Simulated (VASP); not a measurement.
Given:

```xyz
4
Lattice="2.0605 -3.6100 0.0000 2.0605 3.6100 0.0000 0.0000 0.0000 5.9005" Properties=species:S:1:pos:R:3 pbc="T T T"
Mn     0.0000     0.0000     2.9502
Mn     0.0000     0.0000     0.0000
Sb     2.0605     1.2033     1.4751
Sb     2.1029    -1.2033     4.4253
```
Starting moments (μB, in the order of the record's atoms Mn Mn Sb Sb): 3.6 3.6 0.0 0.0.

Computed with PBE GGA, VASP's PBE PAW potentials (set 64) (plane waves; VASP). Numerical set-up: 400 eV cut-off, 8×8×5 Γ-centred mesh, first-order Methfessel-Paxton smearing of 0.10 eV, potentials Mn_pv Sb.

The moments were started parallel, and other spin orders were not tried in this run. Unless said otherwise, spin-orbit coupling is left out, though it shifts the bands of the heavy elements here.

Task: What does the run give for the cell moment, energy per atom (σ→0), pressure, largest force, band gap (on the k-mesh) with the smallest direct gap where there is one?

Result: 
The band gap (on the k-mesh) is none (metal, semimetal or under 0.01 eV). The cell moment is 6.95 μB and the energy per atom (σ→0) comes out as -6564 meV/atom. The pressure is -3.80 GPa. The largest force comes out as 0.00444 Ha/bohr.

Task: Give the moment on each site (PAW-sphere projection).

Result: 
| site | moment (μB) |
|---|---|
| Mn1 | 3.50 |
| Mn2 | 3.50 |
| Sb3 | -0.12 |
| Sb4 | -0.12 |

The compound is MnSb in the NiAs type structure. The cell was not relaxed at this level, atoms are displaced from their ideal sites.
